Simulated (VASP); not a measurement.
A convergence study with VASP on BN (zinc blende): one setting is varied, all else stays as given below, so the limit is that of these other settings. Each run relaxes cell and ions from the cell shown.

```
BN
1.0
    0.00000     1.80750     1.80750
    1.80750     0.00000     1.80750
    1.80750     1.80750     0.00000
B N
1 1
Direct
  0.00000   0.00000   0.00000
  0.25000   0.25000   0.25000
```

These are LDA (Ceperley-Alder, Perdew-Zunger), VASP's LDA PAW potentials (set 64) (plane waves; VASP) values and carry that method's errors. The tightest run used: 700 eV cut-off, 17×17×17 Γ-centred mesh, Gaussian smearing of 0.050 eV, potentials B N.

Gaps are read on the run's mesh, which can miss a band edge.

Question: The settings run are 2×2×2 mesh; 3×3×3 mesh; 4×4×4 mesh; 5×5×5 mesh; 6×6×6 mesh; 7×7×7 mesh; 8×8×8 mesh; 9×9×9 mesh; 11×11×11 mesh; 12×12×12 mesh; 13×13×13 mesh; 14×14×14 mesh; 15×15×15 mesh; 16×16×16 mesh; 17×17×17 mesh. From which on does the relaxed volume stay within 0.05 Å³/atom of the tightest run?

Answer: From 3×3×3 mesh on: it is off by 0.050 there and by no more than 0.05 in any finer run, while 2×2×2 mesh is off by 0.344.
```
setting        relaxed volume (Å³/atom)  E (eV/atom)  gap on the mesh (eV)  irreducible k-points  difference judged (Å³/atom)
-------------  ------------------------  -----------  --------------------  --------------------  ---------------------------
2×2×2 mesh                        6.092      -8.5154                 3.856                     3                        0.344
3×3×3 mesh                        5.797      -9.5216                 5.533                     4                        0.050
4×4×4 mesh                        5.758      -9.6726                 4.345                     8                        0.010
5×5×5 mesh                        5.750      -9.7018                 4.871                    10                        0.002
6×6×6 mesh                        5.748      -9.7082                 4.374                    16                        0.001
7×7×7 mesh                        5.748      -9.7097                 4.638                    20                        0.000
8×8×8 mesh                        5.748      -9.7101                 4.376                    29                        0.000
9×9×9 mesh                        5.748      -9.7102                 4.536                    35                        0.000
11×11×11 mesh                     5.748      -9.7102                 4.484                    56                        0.000
12×12×12 mesh                     5.748      -9.7102                 4.376                    72                        0.000
13×13×13 mesh                     5.748      -9.7102                 4.453                    84                        0.000
14×14×14 mesh                     5.748      -9.7102                 4.376                   104                        0.000
15×15×15 mesh                     5.748      -9.7102                 4.434                   120                        0.000
16×16×16 mesh                     5.748      -9.7102                 4.376                   145                        0.000
17×17×17 mesh                     5.748      -9.7102                 4.421                   165                        0.000
```

The compound is BN in the zinc blende structure.
